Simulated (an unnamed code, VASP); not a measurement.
# Zr2COF (Zr2COF MXene bilayer, AB) in two plane-wave programs, part 2 of 2

Aim: how closely do two programs agree when they are given the same cell, functional and k mesh? The cell is taken from a series of runs on this material, whose earlier steps may have relaxed, scaled, displaced or heated it; both programs get it as it stands.

VASP 6.6.1 and the unnamed code.

So far: The starting structure; VASP: single point, PBE with D3(BJ).

### 3. The unnamed code: single point, PBE with D3(BJ)

Level of this step: the unnamed code beside VASP: Kohn-Sham DFT, plane waves, PBE with D3(BJ) (unnamed code).

The unnamed code runs on its default PAW (the set named soft_2) files.

The same cell, functional, mesh and smearing now go to the unnamed code, which takes its cutoff from its data sets.

Input file input.yaml:

```yaml
crystal:
  lattice:
    - [3.271411969, 0.0, 0.0]
    - [-1.6357059845, 2.8331258714, 0.0]
    - [0.0, 0.0, 30.7632911095]
  atoms:
    - { symbol: F, position: [0.3333333333, 0.6666666667, 0.2925564748] }
    - { symbol: Zr, position: [0.6666666667, 0.3333333333, 0.3356697049] }
    - { symbol: C, position: [0.0, 0.0, 0.3757724734] }
    - { symbol: Zr, position: [0.3333333333, 0.6666666667, 0.4217765867] }
    - { symbol: O, position: [0.6666666667, 0.3333333333, 0.4539573051] }
    - { symbol: F, position: [0.6666666667, 0.3333333333, 0.5479247298] }
    - { symbol: Zr, position: [0.0, 0.0, 0.5894982052] }
    - { symbol: C, position: [0.3333333333, 0.6666666667, 0.6296977508] }
    - { symbol: Zr, position: [0.6666666667, 0.3333333333, 0.6761044287] }
    - { symbol: O, position: [0.0, 0.0, 0.7074435252] }
kpoints:
  mp_grid: { grid: [18, 18, 1] }
  band_path:
    path: [[0, 0, 0], [0.5, 0, 0], [0.33333333, 0.33333333, 0], [0, 0, 0]]
    npoints: 16
hamiltonian:
  xc: pbe
  dispersion: d3bj
scf:
  occupations: { method: fermi_dirac, width: 0.02585 }
  convergence: { dr2_threshold: 1.0e-10 }
efield:
  axis: 3
  dipole_correction: true
  ramp_position: 0.97
  ramp_width: 0.06
  amplitude: 0
output:
  dos: { projected: true, e_range: [-6, 5] }
  bader: true
  write_potential: true
  write_density: true
  volumetric_format: npy
  elf: true
```

Launch:

```bash
dft run input.yaml --threads 4 --pin off --max-ram 12288MiB --backend cpu --events-out ev --progress --plain --runs-dir out
```

Numbers of over 12 decimals in the logs are rounded to 6 here.

The program printed:

```text
Engine: dft, aarch64-unknown-linux-gnu
Pseudopotentials: kind: paw
Pseudopotential: F, paw, valence charge 7, recommended cutoff 420 eV (normal), F.paw
Pseudopotential: Zr, paw, valence charge 12, recommended cutoff 420 eV (normal), Zr.paw
Pseudopotential: C, paw, valence charge 4, recommended cutoff 420 eV (normal), C.paw
Pseudopotential: O, paw, valence charge 6, recommended cutoff 420 eV (normal), O.paw
Functional definition: PBE
  parameter kappa = 0.804
  parameter beta = 0.066725
  exchange = pbe_x(kappa = kappa, mu = beta*pi^2/3)
  correlation = pbe_c(beta = beta)
Crystal: 10 atoms, lattice volume = 285.124 Å³
Basis set: ecut = 420 eV, 5683 PW (Γ)
Bands: 51, of which v1, the nominal top of the filled ones, is band 41 counted from 1 (40 counted from 0)
Symmetry: 6 space group operations
Space group: P3m1 (ITA 156), of the structure as read, at distance tolerance 6.6e-5 Å
k-points: 37 of 324 (time reversal used)
Non-local potential: F, projectors of the file, l = 0: 2, l = 1: 2, l = 2: 1
Non-local potential: Zr, projectors of the file, l = 0: 3, l = 1: 2, l = 2: 2, l = 3: 2
Non-local potential: C, projectors of the file, l = 0: 2, l = 1: 2, l = 2: 1
Non-local potential: O, projectors of the file, l = 0: 2, l = 1: 2, l = 2: 1
PAW form: soft (Blöchl's): semilocal exchange-correlation on the pseudo side does not see the compensation charge
PAW one-centre angular grid: F, 110 points (default); XC on 64 Gauss nodes
PAW one-centre angular grid: Zr, 590 points (default); XC on 64 Gauss nodes
PAW one-centre angular grid: C, 110 points (default); XC on 64 Gauss nodes
PAW one-centre angular grid: O, 110 points (default); XC on 64 Gauss nodes
Initial density: superposition of atomic densities (neutral atoms: chi_scale 0, normalization atom), corrected by the library's trained network
Initial wavefunctions: pseudopotential atomic-orbital guess
Functional: x = pbe(κ = 0.804, μ = 0.219515), c = pbe(β = 0.066725)
SCF iter   1: F=—  HF=-20002.593399 eV  |F-HF|=—  |Δ(HF+E_count)|=         —  Δρ=4.95e-3  dr2=6.04e-1  ethr=1.77e-3  p=-0.032 e·Å  D=-2.05e-2 V/Å  ΔV_dip=0.63 eV  dr2_dipole=3.52e-1  V_vac-E_F(+/−)=4.94/4.31 eV  ⟨swp⟩=7.5  Hψ=8423  notcnv=0  defer=19
efield: sawtooth ramp at fractional position 0.9700 (set: `efield.ramp_position`, or a place that a band, a saddle search or an elastic batch's reference lends), width 0.0600; the density the first Hamiltonian is built on has a dipole p = -0.032 e·Å; the dipole correction subtracts the counter field D = -2.05e-2 V/Å, which shifts the + side's vacuum level by +0.63 eV against the − side's; the planar-averaged density in the ramp window peaks in size at 2.2e-5 e/Å³
preconditioner: auto → LDOS  [metal: Δε(μ)=0.017 eV  Ē_g=8.907 eV  σ=0.026 eV  W_gap=0.16  n_scr=20 (ndim 8)  ℏωp=14.9 eV  f_vac=0.528  D(μ)=4.04/eV (n_scr^D=14)  β→1.0]
SCF iter   2: F=—  HF=-20002.553442 eV  |F-HF|=—  |Δ(HF+E_count)|=   4.00e-2  Δρ=2.30e-3  dr2=4.11e-2  ethr=7.36e-4  p=-0.069 e·Å  D=-4.38e-2 V/Å  ΔV_dip=1.35 eV  dr2_dipole=1.23e-2  V_vac-E_F(+/−)=5.07/3.72 eV  ⟨swp⟩=2.1  Hψ=2470  notcnv=0  defer=124
SCF iter   3: F=—  HF=-20002.551491 eV  |F-HF|=—  |Δ(HF+E_count)|=   1.95e-3  Δρ=1.74e-3  dr2=1.05e-2  ethr=5.01e-5  p=-0.072 e·Å  D=-4.56e-2 V/Å  ΔV_dip=1.40 eV  dr2_dipole=5.54e-4  V_vac-E_F(+/−)=5.19/3.78 eV  ⟨swp⟩=2.8  Hψ=3304  notcnv=0  defer=129
SCF iter   4: F=—  HF=-20002.549203 eV  |F-HF|=—  |Δ(HF+E_count)|=   2.29e-3  Δρ=4.27e-4  dr2=1.23e-3  ethr=1.28e-5  p=-0.076 e·Å  D=-4.84e-2 V/Å  ΔV_dip=1.49 eV  dr2_dipole=4.59e-5  V_vac-E_F(+/−)=5.18/3.69 eV  ⟨swp⟩=2.0  Hψ=3215  notcnv=0  defer=129
SCF iter   5: F=—  HF=-20002.549096 eV  |F-HF|=—  |Δ(HF+E_count)|=   1.07e-4  Δρ=1.23e-4  dr2=1.23e-4  ethr=1.50e-6  p=-0.077 e·Å  D=-4.90e-2 V/Å  ΔV_dip=1.51 eV  dr2_dipole=2.66e-6  V_vac-E_F(+/−)=5.20/3.70 eV  ⟨swp⟩=2.9  Hψ=3472  notcnv=0  defer=129
SCF iter   6: F=—  HF=-20002.549098 eV  |F-HF|=—  |Δ(HF+E_count)|=   2.53e-6  Δρ=3.07e-5  dr2=9.74e-6  ethr=1.50e-7  p=-0.077 e·Å  D=-4.91e-2 V/Å  ΔV_dip=1.51 eV  dr2_dipole=3.31e-7  V_vac-E_F(+/−)=5.20/3.69 eV  ⟨swp⟩=2.0  Hψ=2326  notcnv=0  defer=129
SCF iter   7: F=—  HF=-20002.549094 eV  |F-HF|=—  |Δ(HF+E_count)|=   4.92e-6  Δρ=9.89e-6  dr2=1.10e-6  ethr=1.19e-8  p=-0.077 e·Å  D=-4.91e-2 V/Å  ΔV_dip=1.51 eV  dr2_dipole=2.62e-10  V_vac-E_F(+/−)=5.21/3.69 eV  ⟨swp⟩=2.0  Hψ=2464  notcnv=0  defer=129
SCF iter   8: F=—  HF=-20002.549076 eV  |F-HF|=—  |Δ(HF+E_count)|=   1.77e-5  Δρ=5.39e-6  dr2=9.89e-8  ethr=1.34e-9  p=-0.077 e·Å  D=-4.91e-2 V/Å  ΔV_dip=1.51 eV  dr2_dipole=1.87e-9  V_vac-E_F(+/−)=5.21/3.70 eV  ⟨swp⟩=2.0  Hψ=2722  notcnv=0  defer=129
SCF iter   9: F=—  HF=-20002.549076 eV  |F-HF|=—  |Δ(HF+E_count)|=   2.43e-9  Δρ=1.18e-6  dr2=7.17e-9  ethr=1.21e-10  p=-0.077 e·Å  D=-4.91e-2 V/Å  ΔV_dip=1.51 eV  dr2_dipole=5.76e-10  V_vac-E_F(+/−)=5.21/3.70 eV  ⟨swp⟩=2.0  Hψ=2914  notcnv=0  defer=129
SCF iter  10: F=—  HF=-20002.549076 eV  |F-HF|=—  |Δ(HF+E_count)|=   4.57e-9  Δρ=3.67e-7  dr2=3.75e-10  ethr=8.75e-12  p=-0.077 e·Å  D=-4.91e-2 V/Å  ΔV_dip=1.51 eV  dr2_dipole=2.45e-11  V_vac-E_F(+/−)=5.21/3.70 eV  ⟨swp⟩=2.4  Hψ=2967  notcnv=0  defer=129
SCF iter  11: F=-20002.549076 eV  HF=-20002.549076 eV  |F-HF|=1.46e-11  |Δ(HF+E_count)|=  3.46e-10  Δρ=1.12e-7  dr2=4.52e-11  ethr=1.00e-12  p=-0.077 e·Å  D=-4.91e-2 V/Å  ΔV_dip=1.51 eV  dr2_dipole=1.06e-12  V_vac-E_F(+/−)=5.21/3.70 eV  ⟨swp⟩=13.0  Hψ=6774  notcnv=0
SCF 1 converged in 11 iterations: F = -20002.549076 eV  dr2 = 4.52e-11
  greatest PAW one-centre occupation: 0.996 electrons in one spin orbital (limit 2), on the Zr atom at site 1 (counted from 0), in its partial waves of l = 0
NSCF: frozen V_eff on 49 k-points
efield: sawtooth ramp at fractional position 0.9700 (kept from the solve that this one continues, or follows in the run), width 0.0600; the density the first Hamiltonian is built on has a dipole p = -0.077 e·Å; the dipole correction subtracts the counter field D = -4.91e-2 V/Å, which shifts the + side's vacuum level by +1.51 eV against the − side's; the planar-averaged density in the ramp window peaks in size at 3.4e-6 e/Å³
WARN: The output density's exchange-correlation potential varies sharply where the density is thin. Do not read a vacuum level from v_tot or v_xc, or from such a field of the output density. On a cell that repeats whose density bears no net charge and no dipole along the vacuum's axis use v_es (v_loc + v_h of the components); under efield.dipole_correction with no amplitude use v_es + v_field, which holds any externa [...]
SCF converged after 11 iterations
Free energy (F): -20002.549076 eV
Harris-Foulkes:  -20002.549076 eV  (|F-HF|=1.46e-11)
Internal energy: -20002.540642 eV  (E = F + TS)
E sigma→0 (E₀):  -20002.544859 eV
Entropy (-TS):   -0.008434 eV (-0.843 meV/atom)
Fermi energy:    3.624907 eV
Dipole field:    D = -0.049114 V/Å  (p = -0.077389 e·Å, saw-weighted, corrected)
Work function:   Φ+ = 5.2066 eV   Φ− = 3.6957 eV
Levels:          The Fermi level and band energies are counted from a zero that moves with the ramp; work functions are not
--- Per-component energies (eV) ---
  E_band       = -1163.064760
  E_kinetic    = 2282.617149
  E_local      = -95285.869281  (includes V_loc(G=0)·N_el)
  E_nonlocal   = 606.877844
  E_hartree    = 46525.413483
  E_xc         = -1057.119788
  E_vxc        = -1285.101016  (∫ρ·V_xc dr)
  E_paw        = -12727.528156  (= ΣΔE_a)
  E_vpaw       = -532.657197  (= ΣTr[D̂ρ^β])
  E_aug_tail   = 0.009096  (compensation charges beyond the density's cutoff)
  E_efield     = 0.001900  (sawtooth field / dipole correction)
  E_vefield    = 0.230802  (∫n·V_field dr)
  E_ewald      = 39655.342999
  E_disp       = -2.285890  (pairwise vdW)
  E_smearing   = -0.008434  (= −TS)
  E_closure    = -0.000000  (closes the sum)
  Σ components = -20002.549076   (vs F -20002.549076, Δ=0.00e0)
--- Band table (eV; the first three rows and the last of 37) ---
  k-point 0: bands = [... 37 lower, 1.4937, 1.5254, 1.5254, 4.3684, 4.3684, 4.3817, 4.3817, 4.5904, ... 6 higher]
  k-point 1: bands = [... 37 lower, 1.4095, 1.4644, 1.4925, 4.2452, 4.2519, 4.4191, 4.4283, 4.6734, ... 6 higher]
  k-point 2: bands = [... 37 lower, 1.1549, 1.3882, 1.4077, 3.9929, 4.0148, 4.5707, 4.5722, 4.7389, ... 6 higher]
  k-point 36: bands = [... 37 lower, 0.3419, 0.4554, 0.4872, 4.4756, 4.4782, 5.2499, 5.3497, 5.5589, ... 6 higher]
--- Bader charges: 10 sites ---
  site symbol  charge [e]  shift [e]
     0      F     -0.7995     0.0003
     1     Zr      1.9145     0.0010
     2      C     -2.0652     0.0014
     3     Zr      2.1915     0.0005
     4      O     -1.2831     0.0002
     5      F     -0.7911     0.0003
     6     Zr      1.9491     0.0010
     7      C     -2.0575     0.0013
     8     Zr      2.2107     0.0004
     9      O     -1.2694     0.0003
  estimated error of the sums over rays = 7.5e-4 e
```

Elapsed: 54 s, on 4 threads of Arm Neoverse V1, shared host; peak memory 1 GiB.

### 4. Comparison

Known differences besides the potentials themselves: the cutoff is 420 eV in the unnamed code and 520 eV in VASP. Total energies have different zeros and are not compared.

Both answers:

```csv
quantity,unnamed code,VASP,difference
"work function, lower of the two faces (eV)",3.70,3.72,-0.03
"work function, higher of the two faces (eV)",5.21,5.22,-0.02
```

Where the cell holds vacuum, a pressure given here is an average over it and none of the material.

### 5. Outcome

```yaml
difference_in_work_function_lower_of_the_two_faces_single_point_pbe_with_d3_bj: -0.028 eV
```

In words: The difference in work function, lower of the two faces is -0.028 eV (single point, PBE with D3(BJ)). Such differences can come from data sets, numerical settings and the points named under the comparisons, not from the functional's error against experiment.

[Lines on the potential files, build, host, timing and source positions are cut from VASP's logs without a mark.]

[Logs are printed without paths, hosts, clocks, repeated set-up lines and the standing remarks that a program may print on its own settings, such as how far it seeks lower states.]

[Hosts, paths, dates, database ids (printed as entryN), source tags and the programs' standing remarks are cut or masked in the printed files.]

[VASP runs that did not converge can be left out without a line of their own.]
